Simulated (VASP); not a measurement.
Data:

```yaml
crystal:
  lattice:
    - [4.11843, 0.00000, 0.00000]
    - [0.00000, 2.93319, 2.99776]
    - [0.00000, -2.93319, 2.99776]
  atoms:
    - { symbol: Zr, position: [0.50000, 0.50802, 0.50802] }
    - { symbol: Pb, position: [0.00000, 0.95026, 0.95026] }
    - { symbol: O, position: [0.50000, 0.02923, 0.56187] }
    - { symbol: O, position: [0.50000, 0.56187, 0.02923] }
    - { symbol: O, position: [0.00000, 0.55761, 0.55761] }
```

Method: PBEsol GGA, VASP's PBE PAW potentials (set 64) (plane waves; VASP). Settings: 520 eV cut-off, 6×6×6 Γ-centred mesh, tetrahedra with Blöchl corrections, potentials Zr_sv Pb_d O.

Unless said otherwise, spin-orbit coupling is left out, though it shifts the bands of the heavy elements here.

Tabulate the total density of states (states/eV per cell) against energy (eV; zero at the valence-band maximum or, without a gap, the Fermi level).

(E (eV), DOS (states/eV)): (-9.95, 0.00); (-9.72, 0.00); (-9.49, 0.00); (-9.38, 0.00); (-9.15, 0.00); (-8.92, 0.00); (-8.69, 0.00); (-8.57, 0.00); (-8.34, 0.00); (-8.11, 0.00); (-7.88, 0.00); (-7.76, 0.00); (-7.53, 0.03); (-7.30, 1.80); (-7.07, 5.48); (-6.96, 2.46); (-6.73, 0.81); (-6.50, 0.39); (-6.26, 0.06); (-6.15, 0.01); (-5.92, 0.00); (-5.69, 0.00); (-5.46, 0.00); (-5.34, 0.00); (-5.11, 0.00); (-4.88, 0.01); (-4.65, 0.26); (-4.42, 0.98); (-4.31, 2.06); (-4.07, 3.47); (-3.84, 4.32); (-3.61, 4.11); (-3.50, 4.15); (-3.27, 4.82); (-3.04, 5.63); (-2.81, 3.71); (-2.69, 2.86); (-2.46, 2.74); (-2.23, 3.72); (-2.00, 4.87); (-1.88, 5.16); (-1.65, 5.47); (-1.42, 2.26); (-1.19, 7.48); (-1.08, 7.75); (-0.85, 3.39); (-0.62, 6.50); (-0.39, 1.68); (-0.27, 0.27); (-0.04, 0.01); (0.19, 0.00); (0.42, 0.00); (0.54, 0.00); (0.77, 0.00); (1.00, 0.00); (1.23, 0.00); (1.46, 0.00); (1.57, 0.00); (1.80, 0.00); (2.04, 0.00); (2.27, 0.00); (2.38, 0.00); (2.61, 0.00); (2.84, 0.04); (3.07, 0.15); (3.19, 0.27); (3.42, 0.80); (3.65, 2.21); (3.88, 2.87); (3.99, 2.34); (4.23, 3.14); (4.46, 4.01); (4.69, 4.04); (4.80, 4.26); (5.03, 5.36); (5.26, 4.24); (5.49, 2.13); (5.61, 1.60); (5.84, 0.86); (6.07, 0.42)
Within 2 eV below the valence-band maximum the largest weight inside VASP's projection spheres is O p.

The structure comes from a computed database's ZrPbO3 entry (Amm2); how it stands against other phases isn't given here. It was relaxed first, which changed the volume by -5 %.
